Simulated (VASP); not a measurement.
These are PBE GGA, VASP's PBE PAW potentials (set 64) (plane waves; VASP) values and carry that method's errors.

The input files of a VASP run:

### INCAR
```
SYSTEM=NaBr
PREC=Accurate; ENCUT=520; LREAL=.False.
LASPH=.True.
EDIFF=1E-7; NELM=100; ALGO=Normal
LMAXMIX=4
ISMEAR=0; SIGMA=0.05
GGA=PE
ISIF=2
LWAVE=.False.; LCHARG=.False.
```

File KPOINTS:
```
kpoints
0
Gamma
 8 8 8
0 0 0
```

### POSCAR
```
NaBr
5.914240
  0.0000000000   0.4999999997   0.4999999997
  0.4999999997   0.0000000000   0.4999999997
  0.4999999997   0.4999999997   0.0000000000
Na Br
1 1
Direct
  0.0000000000   0.0000000000   0.0000000000
  0.5000000000   0.5000000000   0.5000000000
```

POTCAR, in this order: Na_pv Br (PBE.64 set). Program: vasp_std.

**Question.** What will the output report for the number of irreducible k-points (NKPTS), largest plane-wave count, number of space-group operations, FFT grid (NGX, NGY, NGZ)?

**Answer.** 
```
Property                                      Result
--------------------------------------  ------------
number of irreducible k-points (NKPTS)            29
largest plane-wave count                        1411
number of space-group operations                  48
FFT grid (NGX, NGY, NGZ)                32 × 32 × 32
```

The compound is NaBr in the rock salt structure. This cell is one point of a volume scan, at 0.94 of the reference volume.
